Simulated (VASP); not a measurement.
# MoSeS in VASP: single point with r2SCAN

Aim: the single point of MoSeS with r2SCAN.

All numbers are computed with VASP 6.6.1; they aren't measurements. Logs are shortened: lines on timing, memory, paths and dates and some standing lists are left out, and cuts for length are marked.

### Step 1. The cell of the first run

The cell holds a sheet with vacuum, 3 atoms: a = 3.250 Å, b = 3.250 Å, c = 30.200 Å, α = 90.00°, β = 90.00°, γ = 120.00°.

### Step 2. Single point, r2SCAN

File POSCAR:

```
MoSeS
1.0
    3.2497598507      0.0000000000      0.0000000000
   -1.6248799254      2.8143745869      0.0000000000
    0.0000000000      0.0000000000     30.1999999990
S Mo Se
1 1 1
Direct
    0.6666666667      0.3333333333      0.2318389815
    0.3333333333      0.6666666667      0.2821469089
    0.6666666667      0.3333333333      0.3380008645
```

File INCAR.step1:

```
SYSTEM = MoSeS
PREC     = Accurate       ! precision mode
ENCUT    = 440            ! plane-wave cutoff, eV
ISMEAR   = 0              ! smearing method
SIGMA    = 0.03           ! smearing width, eV
LREAL    = .False.        ! projectors in reciprocal space
LASPH    = .True.         ! aspherical terms in the spheres
NELM     = 120            ! most SCF steps
LDIPOL   = .True.       
IDIPOL   = 3            
DIPOL    = 0.5 0.5 0.284
NBANDS   = 20             ! bands
GGA      = PE             ! functional
ALGO     = Normal         ! electronic algorithm
EDIFF    = 1E-5           ! SCF threshold, eV
LWAVE    = .True.         ! write WAVECAR
LCHARG   = .False.        ! write CHGCAR
GGA_COMPAT= .False.      
NELMDL   = -8
```

File INCAR.step2:

```
SYSTEM = MoSeS
PREC     = Accurate       ! precision mode
ENCUT    = 440            ! plane-wave cutoff, eV
EDIFF    = 1E-6           ! SCF threshold, eV
ISMEAR   = 0              ! smearing method
SIGMA    = 0.03           ! smearing width, eV
LREAL    = .False.        ! projectors in reciprocal space
LASPH    = .True.         ! aspherical terms in the spheres
NELM     = 120            ! most SCF steps
ALGO     = Normal         ! electronic algorithm
ISIF     = 2              ! what is computed and relaxed
LWAVE    = .False.        ! write WAVECAR
LCHARG   = .False.        ! write CHGCAR
LDIPOL   = .True.       
IDIPOL   = 3            
DIPOL    = 0.5 0.5 0.284
METAGGA  = R2SCAN         ! meta-GGA
LMIXTAU  = .True.       
NBANDS   = 20             ! bands
ISTART   = 1            
GGA_COMPAT= .False.
```

File KPOINTS:

```
regular mesh
0
Gamma
  12 12 1
  0 0 0
```

Potentials or basis: VASP PAW PBE potentials, release 64 (S, Mo_sv, Se).

Run with:

```
> cat potpaw_PBE.64/S/POTCAR potpaw_PBE.64/Mo_sv/POTCAR potpaw_PBE.64/Se/POTCAR > POTCAR
> cp INCAR.step1 INCAR
> mpirun -np 1 vasp_std > vasp.out
> cp INCAR.step2 INCAR
> mpirun -np 1 vasp_std > vasp.out
```

OUTCAR:

```text
SYSTEM = MoSeS
   PREC = Accurate
   ENCUT = 440
   EDIFF = 1E-6
   ISMEAR = 0
   LREAL = .False.
   LASPH = .True.
   NELM = 120
   ISIF = 2
   METAGGA = R2SCAN
   ISTART = 1

 ion  position               nearest neighbor table
   1  0.667  0.333  0.232-   2 2.41   2 2.41   2 2.41
   2  0.333  0.667  0.282-   1 2.41   1 2.41   1 2.41   3 2.52   3 2.52   3 2.52
   3  0.667  0.333  0.338-   2 2.52   2 2.52   2 2.52

  LATTYP: Found a hexagonal cell.
 ALAT       =     3.2497598507
 C/A-ratio  =     9.2929943708

  Lattice vectors:

 A1 = (   3.2497598507,   0.0000000000,   0.0000000000)
 A2 = (  -1.6248799254,   2.8143745869,   0.0000000000)
 A3 = (   0.0000000000,   0.0000000000,  30.1999999990)

Analysis of symmetry for initial positions (statically):
=====================================================================
 Subroutine PRICEL returns:
 Original cell was already a primitive cell.

 Routine SETGRP: Setting up the symmetry group for a
 hexagonal supercell.

 Subroutine GETGRP returns: Found  6 space group operations
 (whereof  6 operations were pure point group operations)
 out of a pool of 24 trial point group operations.

The static configuration has the point symmetry C_3v.

Analysis of symmetry for dynamics (positions and initial velocities):
=====================================================================
 Subroutine PRICEL returns:
 Original cell was already a primitive cell.

 Routine SETGRP: Setting up the symmetry group for a
 hexagonal supercell.

 Subroutine GETGRP returns: Found  6 space group operations
 (whereof  6 operations were pure point group operations)
 out of a pool of 24 trial point group operations.

The dynamic configuration has the point symmetry C_3v.

 Subroutine INISYM returns: Found  6 space group operations
 (whereof  6 operations are pure point group operations),
 and found     1 'primitive' translations

----------------------------------------------------------------------------------------

                                     Primitive cell

  volume of cell :     276.2105

  direct lattice vectors                    reciprocal lattice vectors
     3.249759851  0.000000000  0.000000000     0.307715045  0.177659364  0.000000000
    -1.624879925  2.814374587  0.000000000     0.000000000  0.355318729  0.000000000
     0.000000000  0.000000000 30.199999999     0.000000000  0.000000000  0.033112583

  length of vectors
     3.249759851  3.249759851 30.199999999     0.355318729  0.355318729  0.033112583

  position of ions in fractional coordinates (direct lattice)
     0.666666667  0.333333333  0.231838981
     0.333333333  0.666666667  0.282146909
     0.666666667  0.333333333  0.338000865

  ion indices of the primitive-cell ions
   primitive index   ion index
                 1           1
                 2           2
                 3           3

----------------------------------------------------------------------------------------

 KPOINTS: regular mesh

Automatic generation of k-mesh.
 Grid dimensions read from file:
 generate k-points for:   12   12    1

 Generating k-lattice:

  Cartesian coordinates                     Fractional coordinates (reciprocal lattice)
     0.025642920  0.014804947  0.000000000     0.083333333  0.000000000  0.000000000
     0.000000000  0.029609894  0.000000000     0.000000000  0.083333333  0.000000000
     0.000000000  0.000000000  0.033112583     0.000000000  0.000000000  1.000000000

  Length of vectors
     0.029609894  0.029609894  0.033112583

  Shift w.r.t. Gamma in fractional coordinates (k-lattice)
     0.000000000  0.000000000  0.000000000

 Subroutine IBZKPT returns following result:
 ===========================================

 Found     19 irreducible k-points:

 Following reciprocal coordinates:
            Coordinates               Weight
  0.000000  0.000000  0.000000      1.000000
  0.083333 -0.000000  0.000000      6.000000
  0.166667 -0.000000  0.000000      6.000000
  0.250000  0.000000  0.000000      6.000000
  0.333333  0.000000  0.000000      6.000000
  0.416667  0.000000  0.000000      6.000000
[... 11 lines left out ...]
  0.333333  0.250000  0.000000     12.000000
  0.333333  0.333333  0.000000      2.000000
   k-points           NKPTS =     19   k-points in BZ     NKDIM =     19   number of bands    NBANDS=     20
   number of dos      NEDOS =    301   number of ions     NIONS =      3
   total plane-waves  NPLWV = 120960
   dimension x,y,z NGX =    24 NGY =   24 NGZ =  210
   dimension x,y,z NGXF=    48 NGYF=   48 NGZF=  420
   ions per type =               1   1   1
   NGX,Y,Z   is equivalent  to a cutoff of  12.28, 12.28, 11.56 a.u.
   NGXF,Y,Z  is equivalent  to a cutoff of  24.56, 24.56, 23.12 a.u.
 SYSTEM =  MoSeS
   PREC   = accura    normal or accurate (medium, high low for compatibility)
   ISTART =      1    job   : 0-new  1-cont  2-samecut
   ICHARG =      0    charge: 1-file 2-atom 10-const
   ISPIN  =      1    spin polarized calculation?
   LNONCOLLINEAR =      F non collinear calculations
   LSORBIT =      F    spin-orbit coupling
   LASPH  =      T    aspherical Exc in radial PAW
   ENCUT  =  440.0 eV  32.34 Ry    5.69 a.u.   5.56  5.56 51.65*2*pi/ulx,y,z
   NELM   =    120;   NELMIN=  2; NELMDL=  0     # of ELM steps
   EDIFF  = 0.1E-05   stopping-criterion for ELM
   LREAL  =      F    real-space projection
   EDIFFG = 0.1E-04   stopping-criterion for IOM
   NSW    =      0    number of steps for IOM
   IBRION =     -1    ionic relax: 0-MD 1-quasi-New 2-CG
   NFREE  =      0    steps in history (QN), initial steepest desc. (CG)
   ISIF   =      2    stress and relaxation
   ISYM   =      2    0-nonsym 1-usesym 2-fastsym
   POTIM  = 0.5000    time-step for ionic-motion
   TEBEG  =    0.0;   TEEND  =   0.0 temperature during run
   PSTRESS=    0.0 pullay stress
   NELECT =      26.0000    total number of electrons
   NUPDOWN=      -1.0000    fix difference up-down
   EMIN   =  10.00;   EMAX   =-10.00  energy-range for DOS
   EFERMI =   0.00;   METHOD = LEGACY
   ISMEAR =     0;   SIGMA  =   0.03  broadening in eV -4-tet -1-fermi 0-gaus
   EFERMI_NEDOS =   21; number of points for ismear=-14 and -15
   IALGO  =     38    algorithm
   IMIX   =      4    mixing-type and parameters
     AMIX     =   0.40;   BMIX     =  1.00
     AMIX_MAG =   1.60;   BMIX_MAG =  1.00
  volume/ion in A,a.u.               =      92.07       621.32
  Fermi-wavevector in a.u.,A,eV,Ry     =   0.744708  1.407294  7.545651  0.554590
  Thomas-Fermi vector in A             =   1.840123
   LORBIT       =      0    0 simple, 1 ext, 2 COOP (PROOUT), +10 PAW based schemes
   METAGGA = R2SCAN    functional components
   LHFCALC =     F    Hartree Fock is set to
   AEXX    =    0.0000 exact exchange contribution
   IVDW    =     0    specifies the selected vdW correction
   LEPSILON=     F    determine dielectric tensor
   LRPA    =     F    only Hartree local field effects (RPA)
 non-spin polarized calculation
 Gauss-broadening in eV      SIGMA  =   0.03
  energy-cutoff  :      440.00
  volume of cell :      276.21
 maximum number of plane-waves:      5871
 NGX is ok and might be reduce to    24
   NGX = 11   NGY = 11   NGZ =103

 number of electron      26.0000002 magnetization

 dipolmoment           0.000000      0.000000     -0.036206 electrons x Angstroem

 Free energy of the ion-electron system (eV)
  ---------------------------------------------------
  ext. energy  EPLUGINS =         0.00000000
  ---------------------------------------------------
  free energy    TOTEN  =       -50.92070180 eV

  energy without entropy =      -50.92070180  energy(sigma->0) =      -50.92070180

 E-fermi :  -2.9819     XC(G=0):  -2.5951

 val. band max:       -3.3159487140   @ k =   0.0000   0.0000   0.0000
 cond. band min:      -1.7302152555   @ k =   0.3333   0.3333   0.0000
 fundamental gap:      1.5857334585
 Fermi energy:        -2.9819244246

 k-point     1 :       0.0000    0.0000    0.0000
  band No.  band energies     occupation
      1     -66.1404      2.00000
      2     -39.5578      2.00000
      3     -39.3732      2.00000
      4     -39.3732      2.00000
      5     -18.2188      2.00000
      6     -16.8529      2.00000
[... 12 lines left out ...]
     19       2.4640      0.00000
     20       2.7817      0.00000

 k-point     2 :       0.0833   -0.0000    0.0000
  band No.  band energies     occupation
      1     -66.1383      2.00000
      2     -39.5532      2.00000
      3     -39.3955      2.00000
      4     -39.3783      2.00000
      5     -18.1165      2.00000
      6     -16.8057      2.00000
[... 12 lines left out ...]
     19       2.6120      0.00000
     20       2.9395      0.00000

 k-point     3 :       0.1667   -0.0000    0.0000
  band No.  band energies     occupation
      1     -66.1325      2.00000
      2     -39.5407      2.00000
      3     -39.4558      2.00000
      4     -39.3921      2.00000
      5     -17.8245      2.00000
      6     -16.6719      2.00000
[... 12 lines left out ...]
     19       3.0135      0.00000
     20       3.3380      0.00000

 k-point     4 :       0.2500    0.0000    0.0000
  band No.  band energies     occupation
      1     -66.1245      2.00000
      2     -39.5373      2.00000
      3     -39.5236      2.00000
      4     -39.4108      2.00000
      5     -17.3890      2.00000
      6     -16.4763      2.00000
[... 314 lines left out ...]
 k-point    18 :       0.3333    0.2500    0.0000
  band No.  band energies     occupation
      1     -66.1057      2.00000
      2     -39.6418      2.00000
      3     -39.5417      2.00000
      4     -39.4829      2.00000
      5     -16.1210      2.00000
      6     -15.9083      2.00000
[... 12 lines left out ...]
     19       5.0203      0.00000
     20       6.2898      0.00000

 k-point    19 :       0.3333    0.3333    0.0000
  band No.  band energies     occupation
      1     -66.1046      2.00000
      2     -39.6184      2.00000
      3     -39.5787      2.00000
      4     -39.4806      2.00000
      5     -16.0403      2.00000
      6     -15.8669      2.00000
[... 12 lines left out ...]
     19       4.3740      0.00000
     20       6.6962      0.00000

------------------------ aborting loop because EDIFF is reached ----------------------------------------

 vacuum level on the upper side and lower side of the slab       (xc-potential included)        -0.356         0.345

  FORCE on cell =-STRESS in cart. coord.  units (eV):
  Direction    XX          YY          ZZ          XY          YZ          ZX
  --------------------------------------------------------------------------------------
  -------------------------------------------------------------------------------------
  Total        0.0314505      0.0314505      0.0348931     -0.0000000      0.0000000      0.0000000
  in kB        0.1824308      0.1824308      0.2023998     -0.0000000      0.0000000      0.0000000
  external PRESSURE =       0.1890871 kB  Pullay stress =       0.0000000 kB

 VOLUME and BASIS-vectors are now :
 -----------------------------------------------------------------------------
  energy-cutoff  :      440.00
  volume of cell :      276.21
      direct lattice vectors                 reciprocal lattice vectors
     3.249759851  0.000000000  0.000000000     0.307715045  0.177659364  0.000000000
    -1.624879925  2.814374587  0.000000000     0.000000000  0.355318729  0.000000000
     0.000000000  0.000000000 30.199999999     0.000000000  0.000000000  0.033112583

 POSITION                                       TOTAL-FORCE (eV/Angst)
 -----------------------------------------------------------------------------------
      1.62488      0.93812      7.00154        -0.000000      0.000000     -0.004605
     -0.00000      1.87625      8.52084         0.000000     -0.000000     -0.041836
      1.62488      0.93812     10.20763        -0.000000      0.000000      0.046441
 -----------------------------------------------------------------------------------
    total drift:                                0.000001     -0.000000      0.000052

  FREE ENERGIE OF THE ION-ELECTRON SYSTEM (eV)
  ---------------------------------------------------
  free  energy   TOTEN  =       -50.9207017985 eV

  energy  without entropy=      -50.9207017985  energy(sigma->0) =      -50.92070180

 vacuum level on the upper side and lower side of the slab         2.138         2.854
```

It used 480 s of CPU time on 1 thread of Intel Xeon 8481C (shared host).

What came out:

* Free energy: -50.9207 eV
* Largest force: 0.046 eV/Å
* Band gap on the k mesh: 1.59 eV (least direct gap 1.65 eV)

Forces in eV/Å, atoms in the order of the input:
```
S    0.000  0.000 -0.005
Mo   0.000  0.000 -0.042
Se   0.000  0.000  0.046
```

Levels at points of the mesh, in eV from the valence-band top:
```csv
k point,band 10,band 11,band 12,band 13,band 14,band 15,band 16,band 17
"(0.00, 0.00, 0.00)",-2.01,-1.40,-1.40,0.00,2.93,2.93,3.26,3.26
"(0.50, 0.00, 0.00)",-3.23,-2.02,-0.95,-0.68,2.15,2.60,3.97,4.39
```

Caveat: the PAW data sets were made with another functional, which shifts forces and pressure a little.
